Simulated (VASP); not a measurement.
MgSe (rock salt) is relaxed at rising pressure, each step from the one before. Symmetry mostly holds the structure type, and other phases were not tried. The mesh follows the cell, and a change of mesh leaves a small step in the series.

Consider the following.

Space group Fm-3m (No. 225); a = b = c = 5.4476 Å, α = β = γ = 90.00°

```
atom  site  symmetry       x       y       z
----  ----  --------  ------  ------  ------
Mg      4a      m-3m  0.0000  0.0000  0.0000
Se      4b      m-3m  0.5000  0.5000  0.5000
```
(The calculation used a cell of 2 atoms; values per cell refer to that cell.)

All values below come from PBEsol GGA, VASP's PBE PAW potentials (set 64) (plane waves; VASP). Run with 500 eV cut-off, 8×8×8 Γ-centred mesh, Gaussian smearing of 0.050 eV, potentials Mg Se.

```
P (GPa)  V (Å³/atom)  H − H(0) (eV/atom)  space group  k-mesh
-------  -----------  ------------------  -----------  ------
0              20.21               0.000        Fm-3m   8×8×8
5                  ?                   ?        Fm-3m   9×9×9
10             17.94               1.184        Fm-3m   9×9×9
20                 ?                   ?        Fm-3m   9×9×9
```

Q: Fill in the missing entries.

A: 
- 5, V (Å³/atom): 18.91
- 5, H − H(0) (eV/atom): 0.609
- 20, V (Å³/atom): 16.55
- 20, H − H(0) (eV/atom): 2.257

Pressures at which the relaxation failed are left out.

The compound is MgSe in the rock salt structure.
